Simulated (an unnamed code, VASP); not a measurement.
# Zn7H18S7 (H-capped ZnS nanowire along [111]): VASP beside the unnamed code

Aim: how closely do two programs agree when they are given the same cell, functional and k mesh? The cell is taken from a series of runs on this material, whose earlier steps may have relaxed, scaled, displaced or heated it; both programs get it as it stands.

Main program and level: unnamed code; plane waves, with VASP 6.6.1 beside it; PBE.

## (1) The structure

The cell holds 96 atoms: 21 Zn, 21 S and 54 H. Its edges and angles: a = 15.356 Å, b = 16.141 Å, c = 28.106 Å, α = 90.0°, β = 90.0°, γ = 90.0°. It derives from ZnS (zinc-blende). As first built, before any earlier steps moved the atoms or strained the cell (in the runner's words): round section of size parameter 3.53 A cut from zinc-blende ZnS (a = 5.409 A) along [111], 3 periods, broken bonds capped with H. Vacuum lies along a and b. The structure's axis is c.

## (2) VASP: single point, PBE

With cell and atoms fixed, the geometry can't cause a difference; cores, projectors, grids and the points listed under the comparison can.

Lines of VASP's logs that name or quote its potential files are left out.

The input, INCAR:

```
SYSTEM = Zn7H18S7
PREC = Accurate
ENCUT = 400
EDIFF = 1E-06
NELM = 120
ISMEAR = -1
SIGMA = 0.025
LREAL = Auto
ALGO = Normal
GGA = PE
NBANDS = 288
LORBIT = 11
LWAVE = .FALSE.
LCHARG = .FALSE.
ISIF = 2
LASPH = .TRUE.
GGA_COMPAT = .FALSE.
EFERMI = MIDGAP
NCORE = 2
```

The input, POSCAR:

```
Zn7H18S7
1.0
   15.3558800000      0.0000000000      0.0000000000
    0.0000000000     16.1411500000      0.0000000000
    0.0000000000      0.0000000000     28.1059900000
Zn S H
21 21 54
Direct
    0.4998900000      0.5059800000      0.9986300000
    0.4999300000      0.6428100000      0.1111900000
    0.3772200000      0.4360600000      0.1111300000
    0.3733800000      0.5735100000      0.2218600000
    0.4995400000      0.3685700000      0.2222700000
    0.4993600000      0.5063700000      0.3331600000
    0.4993500000      0.6436200000      0.4438200000
    0.3765900000      0.4370700000      0.4442500000
    0.3745500000      0.5743400000      0.5556800000
    0.4988700000      0.3710700000      0.5557200000
    0.4989000000      0.5049500000      0.6660900000
    0.4993400000      0.6432900000      0.7789000000
    0.3748200000      0.4382800000      0.7782800000
    0.3761800000      0.5730100000      0.8872000000
    0.5007500000      0.3697300000      0.8886400000
    0.6232500000      0.4375200000      0.1126000000
    0.6235800000      0.5735600000      0.2222000000
    0.6247100000      0.4355800000      0.4440000000
    0.6244800000      0.5744900000      0.5548100000
    0.6211400000      0.4369200000      0.7775500000
    0.6240300000      0.5730300000      0.8883700000
    0.4995600000      0.5047500000      0.0827400000
    0.5007500000      0.6418600000      0.1949400000
    0.3730300000      0.4359500000      0.1933900000
    0.3755100000      0.5757900000      0.3055200000
    0.4980400000      0.3705000000      0.3060700000
    0.5017300000      0.5058800000      0.4164500000
    0.5003100000      0.6435500000      0.5272500000
    0.3761400000      0.4383400000      0.5273700000
    0.3744600000      0.5756800000      0.6396800000
[... 60 atom lines left out ...]
    0.6250800000      0.3466900000      0.7597600000
    0.7063700000      0.4835200000      0.7594100000
    0.6956900000      0.3993100000      0.8776500000
    0.7087400000      0.6200000000      0.8705600000
    0.6247700000      0.6519800000      0.9901100000
    0.6972300000      0.5351400000      0.9887500000
```

The input, KPOINTS:

```
Automatic mesh
0
Gamma
1 1 1
0 0 0
```

PAW data sets: Zn, S and H (PBE family, release 64).

The run is started by

```sh
> mpirun -np 8 vasp_gam
```

Numbers of over 12 decimals in the logs are rounded to 6 here.

Log:

```text
[banner, memory and clock lines left out]
running    8 mpi-ranks, on    1 nodes
[...]
LDA part: xc-table for (Slater+PW92), standard interpolation
 POSCAR, INCAR and KPOINTS ok, starting setup
[...]
entering main loop
       N       E                     dE             d eps       ncg     rms          rms(c)
DAV:   1     0.283492092511E+04    0.28349E+04   -0.14597E+05   696   0.958E+02
DAV:   2     0.179465741311E+03   -0.26555E+04   -0.25831E+04   736   0.234E+02
DAV:   3    -0.288125483252E+03   -0.46759E+03   -0.46582E+03   744   0.966E+01
DAV:   4    -0.309110545593E+03   -0.20985E+02   -0.20884E+02   688   0.228E+01
[...]
DAV:  34    -0.272826412551E+03   -0.39175E-05   -0.97423E-08   464   0.551E-04    0.446E-04
DAV:  35    -0.272826415699E+03   -0.31478E-05   -0.15531E-07   432   0.518E-04    0.308E-04
DAV:  36    -0.272826416609E+03   -0.91000E-06   -0.11449E-08   448   0.293E-04
   1 F= -.27282642E+03 E0= -.27282406E+03  d E =-.470724E-02
```

OUTCAR, selected parts (step 2):

```text
  FREE ENERGIE OF THE ION-ELECTRON SYSTEM (eV)
  ---------------------------------------------------
  free  energy   TOTEN  =      -272.8264166088 eV

  energy  without entropy=     -272.8217093725  energy(sigma->0) =     -272.82406299
```

## (3) the unnamed code: single point, PBE

The unnamed code runs on its default PAW (the set named soft_2) files.

The same cell, functional, mesh and smearing now go to the unnamed code, which takes its cutoff from its data sets.

The input, input.yaml:

```yaml
crystal:
  lattice:
    - [15.35588, 0.0, 0.0]
    - [0.0, 16.14115, 0.0]
    - [0.0, 0.0, 28.10599]
  atoms:
    - { symbol: Zn, position: [0.49989, 0.50598, 0.99863] }
    - { symbol: S, position: [0.49956, 0.50475, 0.08274] }
    - { symbol: Zn, position: [0.49993, 0.64281, 0.11119] }
    - { symbol: S, position: [0.50075, 0.64186, 0.19494] }
    - { symbol: Zn, position: [0.37722, 0.43606, 0.11113] }
    - { symbol: S, position: [0.37303, 0.43595, 0.19339] }
    - { symbol: Zn, position: [0.37338, 0.57351, 0.22186] }
    - { symbol: S, position: [0.37551, 0.57579, 0.30552] }
    - { symbol: Zn, position: [0.49954, 0.36857, 0.22227] }
    - { symbol: S, position: [0.49804, 0.3705, 0.30607] }
    - { symbol: Zn, position: [0.49936, 0.50637, 0.33316] }
    - { symbol: S, position: [0.50173, 0.50588, 0.41645] }
    - { symbol: Zn, position: [0.49935, 0.64362, 0.44382] }
    - { symbol: S, position: [0.50031, 0.64355, 0.52725] }
    - { symbol: Zn, position: [0.37659, 0.43707, 0.44425] }
    - { symbol: S, position: [0.37614, 0.43834, 0.52737] }
    - { symbol: Zn, position: [0.37455, 0.57434, 0.55568] }
    - { symbol: S, position: [0.37446, 0.57568, 0.63968] }
    - { symbol: Zn, position: [0.49887, 0.37107, 0.55572] }
    - { symbol: S, position: [0.50148, 0.36815, 0.6392] }
    - { symbol: Zn, position: [0.4989, 0.50495, 0.66609] }
    - { symbol: S, position: [0.4995, 0.50536, 0.75087] }
    - { symbol: Zn, position: [0.49934, 0.64329, 0.7789] }
    - { symbol: S, position: [0.49943, 0.64369, 0.86177] }
    - { symbol: Zn, position: [0.37482, 0.43828, 0.77828] }
    - { symbol: S, position: [0.37623, 0.43875, 0.86207] }
    - { symbol: Zn, position: [0.37618, 0.57301, 0.8872] }
    - { symbol: S, position: [0.37582, 0.57459, 0.9723] }
    - { symbol: Zn, position: [0.50075, 0.36973, 0.88864] }
    - { symbol: S, position: [0.49969, 0.36756, 0.97286] }
[... 60 atom lines left out ...]
    - { symbol: H, position: [0.62508, 0.34669, 0.75976] }
    - { symbol: H, position: [0.70637, 0.48352, 0.75941] }
    - { symbol: H, position: [0.69569, 0.39931, 0.87765] }
    - { symbol: H, position: [0.70874, 0.62, 0.87056] }
    - { symbol: H, position: [0.62477, 0.65198, 0.99011] }
    - { symbol: H, position: [0.69723, 0.53514, 0.98875] }
kpoints:
  mp_grid: { grid: [1, 1, 1] }
hamiltonian:
  xc: pbe
scf:
  occupations: { method: fermi_dirac, width: 0.025 }
output:
  forces: true
```

The run is started by

```sh
> dft run input.yaml --threads 8 --pin off --max-ram 31232MiB --backend cpu --events-out ev --progress --plain --runs-dir out
```

Log:

```text
Engine: dft, aarch64-unknown-linux-gnu
Pseudopotentials: kind: paw
Pseudopotential: Zn, paw, valence charge 12, recommended cutoff 420 eV (normal), Zn.paw
Pseudopotential: S, paw, valence charge 6, recommended cutoff 420 eV (normal), S.paw
Pseudopotential: H, paw, valence charge 1, recommended cutoff 420 eV (normal), H.paw
Functional definition: PBE
  parameter kappa = 0.804
  parameter beta = 0.066725
  exchange = pbe_x(kappa = kappa, mu = beta*pi^2/3)
  correlation = pbe_c(beta = beta)
Crystal: 96 atoms, lattice volume = 6966.395 Å³
Basis set: ecut = 420 eV, 136067 PW (Γ), exchange–correlation on 216×216×384 points (8 copies of the dense FFT grid, shifted against one another)
Bands: 312, of which v1, the nominal top of the filled ones, is band 216 counted from 1 (215 counted from 0)
Symmetry: 1 space group operations
Space group: P1 (ITA 1), of the structure as read, at distance tolerance 1.9e-4 Å
k-points: 1
Non-local potential: Zn, projectors of the file, l = 0: 2, l = 1: 2, l = 2: 3, l = 3: 1
Non-local potential: S, projectors of the file, l = 0: 2, l = 1: 2, l = 2: 2
Non-local potential: H, projectors of the file, l = 0: 2, l = 1: 1
PAW form: soft (Blöchl's): semilocal exchange-correlation on the pseudo side does not see the compensation charge
PAW one-centre angular grid: Zn, 590 points (default); XC on 64 Gauss nodes
PAW one-centre angular grid: S, 110 points (default); XC on 64 Gauss nodes
PAW one-centre angular grid: H, 110 points (default); XC on 64 Gauss nodes
Initial density: superposition of atomic densities (neutral atoms: chi_scale 0, normalization atom), corrected by the library's trained network
Initial wavefunctions: pseudopotential atomic-orbital guess
Functional: x = pbe(κ = 0.804, μ = 0.219515), c = pbe(β = 0.066725)
SCF iter   1: F=—  HF=-89483.054210 eV  |F-HF|=—  |Δ(HF+E_count)|=         —  Δρ=4.49e-3  dr2=6.58e0  ethr=1.77e-3  ⟨swp⟩=7.0  Hψ=1577  notcnv=0  defer=65
preconditioner: auto → Resta (q_TF=auto, 1.716 Å⁻¹)  ε∞=1.8  [insulator: Δε(μ)=1.663 eV  Ē_g=10.572 eV  σ=0.025 eV  W_gap=1.00  n_scr=606 (ndim 8)  ℏωp=9.2 eV  f_vac=0.745  D(μ)=0.00/eV (n_scr^D=0)  ε∞_Penn≈1.8  vacuum switching on, ρ_ref=8.1e-3 e/Å³]
SCF iter   2: F=—  HF=-89480.777361 eV  |F-HF|=—  |Δ(HF+E_count)|=    2.28e0  Δρ=2.28e-3  dr2=6.46e-1  ethr=1.52e-3  ⟨swp⟩=2.0  Hψ=401  notcnv=0  defer=87
SCF iter   3: F=—  HF=-89480.683715 eV  |F-HF|=—  |Δ(HF+E_count)|=   9.36e-2  Δρ=1.21e-3  dr2=1.18e-1  ethr=1.50e-4  ⟨swp⟩=4.0  Hψ=507  notcnv=0  defer=22
automatic band count: iteration 3 solves 250 bands in place of 312: the levels show a gap, and the empty bands left out lie too high to hold charge; the band table lists the bands solved (type scf.n_extra_bands for more)
SCF iter   4: F=—  HF=-89480.691248 eV  |F-HF|=—  |Δ(HF+E_count)|=   7.53e-3  Δρ=8.50e-4  dr2=4.12e-2  ethr=2.73e-5  ⟨swp⟩=3.0  Hψ=429  notcnv=0  defer=22
SCF iter   5: F=—  HF=-89480.685201 eV  |F-HF|=—  |Δ(HF+E_count)|=   6.05e-3  Δρ=1.85e-4  dr2=4.51e-3  ethr=9.53e-6  ⟨swp⟩=4.0  Hψ=495  notcnv=0  defer=16
SCF iter   6: F=—  HF=-89480.686115 eV  |F-HF|=—  |Δ(HF+E_count)|=   9.15e-4  Δρ=7.35e-5  dr2=6.27e-4  ethr=1.04e-6  ⟨swp⟩=3.0  Hψ=431  notcnv=0  defer=16
SCF iter   7: F=—  HF=-89480.686175 eV  |F-HF|=—  |Δ(HF+E_count)|=   5.94e-5  Δρ=3.13e-5  dr2=8.99e-5  ethr=1.45e-7  ⟨swp⟩=2.0  Hψ=424  notcnv=0  defer=16
SCF iter   8: F=—  HF=-89480.687485 eV  |F-HF|=—  |Δ(HF+E_count)|=   1.31e-3  Δρ=1.27e-5  dr2=1.04e-5  ethr=2.08e-8  ⟨swp⟩=2.0  Hψ=442  notcnv=0  defer=16
SCF iter   9: F=—  HF=-89480.687498 eV  |F-HF|=—  |Δ(HF+E_count)|=   1.34e-5  Δρ=5.07e-6  dr2=1.62e-6  ethr=2.40e-9  ⟨swp⟩=2.0  Hψ=432  notcnv=0  defer=16
SCF iter  10: F=—  HF=-89480.687501 eV  |F-HF|=—  |Δ(HF+E_count)|=   2.07e-6  Δρ=1.83e-6  dr2=1.90e-7  ethr=3.74e-10  ⟨swp⟩=2.0  Hψ=432  notcnv=0  defer=16
SCF iter  11: F=-89480.687501 eV  HF=-89480.687501 eV  |F-HF|=4.42e-8  |Δ(HF+E_count)|=   1.74e-7  Δρ=5.37e-7  dr2=1.82e-8  ethr=2.31e-11  ⟨swp⟩=4.0  Hψ=872  notcnv=0
SCF 1 converged in 11 iterations: F = -89480.687501 eV  dr2 = 1.82e-8
  greatest PAW one-centre occupation: 0.986 electrons in one spin orbital (limit 2), on the Zn atom at site 0 (counted from 0), in its partial waves of l = 2
SCF converged after 11 iterations
Free energy (F): -89480.687501 eV
Harris-Foulkes:  -89480.687501 eV  (|F-HF|=4.42e-8)
Internal energy: -89480.683317 eV  (E = F + TS)
E sigma→0 (E₀):  -89480.685409 eV
Entropy (-TS):   -0.004184 eV (-0.044 meV/atom)
Fermi energy:    -2.612277 eV
--- Per-component energies (eV) ---
  E_band       = -4281.644040
  E_kinetic    = 5715.487897
  E_local      = -160437.722943  (includes V_loc(G=0)·N_el)
  E_nonlocal   = 13512.730130
  E_hartree    = 74415.368379
  E_xc         = -5394.415640
  E_vxc        = -3535.853035  (∫ρ·V_xc dr)
  E_paw        = -50959.132176  (= ΣΔE_a)
  E_vpaw       = -8366.969235  (= ΣTr[D̂ρ^β])
  E_aug_tail   = -0.071009  (compensation charges beyond the density's cutoff)
  E_ewald      = 33667.072045
  E_smearing   = -0.004184  (= −TS)
  E_closure    = -0.000000  (closes the sum)
  Σ components = -89480.687501   (vs F -89480.687501, Δ=0.00e0)
--- Forces (eV/Å), atoms counted from 1 ---
  atom   1  Zn     0.13600564    -0.00275293     2.83067683
  atom   2  S      0.06842630     0.20502590    -0.25605077
  atom   3  Zn    -0.38547095     0.58994226    -1.26985203
  atom   4  S     -0.26569287    -0.27028383     0.76043424
  atom   5  Zn    -0.99191783     0.61981515    -1.23415235
  atom   6  S      2.37213512     1.34404943     0.39788323
  atom   7  Zn    -0.53171682     0.31717948    -1.12613633
  atom   8  S      0.61236841    -0.68754620    -0.61052281
  atom   9  Zn    -0.19335680    -1.69860451    -1.36703901
  atom  10  S      0.24118868     0.58107731    -0.64519841
  atom  11  Zn     0.06078307     0.13047010     2.73292275
  atom  12  S     -0.17904581     0.03655246    -0.20720975
  atom  13  Zn    -0.16472144     0.69239500    -1.27605348
  atom  14  S     -0.17240421    -0.83098686     0.82987256
  atom  15  Zn    -0.83423333    -0.16178915    -1.42075512
  atom  16  S     -0.03446017     0.07235913     1.05591457
  atom  17  Zn    -1.18772095     0.86576818    -1.38136945
  atom  18  S      1.05467837    -1.65978921    -1.21660558
  atom  19  Zn     0.02112604    -1.48504607    -1.29113535
  atom  20  S     -0.09491460     1.06995492    -0.77736614
  atom  21  Zn     0.05909138     0.03948422     2.92655969
  atom  22  S     -0.17141747     0.17846135    -0.45271352
  atom  23  Zn    -0.14549870     0.87695831    -1.56120113
  atom  24  S      0.22207427    -0.72140612     0.72573755
[...]
atom  89  H      0.38709976     0.37498794     0.76634287
  atom  90  H      0.89967254    -0.06932578     0.94078375
  atom  91  H     -0.31435159    -0.89406288    -0.07370610
  atom  92  H      0.17873388     0.46650189     0.06236428
  atom  93  H      0.07753548    -0.02959933     0.05693267
  atom  94  H     -0.12349608    -0.05120070     0.32645760
  atom  95  H      0.46004283     0.26110338     0.78314677
  atom  96  H      0.58346337     0.16063854     0.85633728
  max |Σ_I F_I| component: 4.26e-6 eV/Å
```

The job ended after 33 s (8 threads of Arm Neoverse V1, shared host; peak memory 6.3 GiB).

## (4) Differences

Known differences besides the potentials themselves: the cutoff is 420 eV in the unnamed code and 400 eV in VASP (PREC = Accurate, projectors in real space). Total energies have different zeros and are not compared.

Both answers:

```tsv
quantity	unnamed code	VASP	difference
gap on the k mesh (eV)	0.258	0.253	+0.006
```

Forces on 7 of the 96 atoms, those with the largest forces and the largest differences (eV/Å; atoms numbered as in POSCAR):

```tsv
atom	unnamed code x, y, z	VASP x, y, z
Zn1	0.136, -0.003, 2.831	0.138, 0.005, 2.851
Zn6	0.061, 0.130, 2.733	0.064, 0.134, 2.753
Zn11	0.059, 0.039, 2.927	0.062, 0.040, 2.946
Zn21	1.427, 1.065, -1.325	1.435, 1.070, -1.347
S24	2.372, 1.344, 0.398	2.314, 1.310, 0.440
S30	1.055, -1.660, -1.217	1.001, -1.620, -1.165
S36	-0.683, 2.036, -1.503	-0.675, 1.967, -1.448
```

The forces differ by 24 meV/Å r.m.s., which is 3.1 % of the r.m.s. force of 0.772 eV/Å (both taken over all components). A gap on the mesh is an upper bound, since the band edges may lie between its points. Where the cell holds vacuum, a pressure given here is an average over it and none of the material.

## (5) Results

| Quantity | Value |
| --- | --- |
| r.m.s. force difference (single point, PBE) | 3.1 % of the r.m.s. force |

The r.m.s. force difference is 3.1 % of the r.m.s. force (single point, PBE), at about the 3 % picked in this series as the mark of a large difference. What causes the difference of the single point, PBE pair stays open here. Such differences can come from data sets, numerical settings and the points named under the comparisons, not from the functional's error against experiment.

[Lines on the potential files, build, host, timing and source positions are cut from VASP's logs without a mark.]

[Logs are printed without paths, hosts, clocks, repeated set-up lines and the standing remarks that a program may print on its own settings, such as how far it seeks lower states.]

[Hosts, paths, dates, database ids (printed as entryN), source tags and the programs' standing remarks are cut or masked in the printed files.]

[VASP runs that did not converge can be left out without a line of their own.]
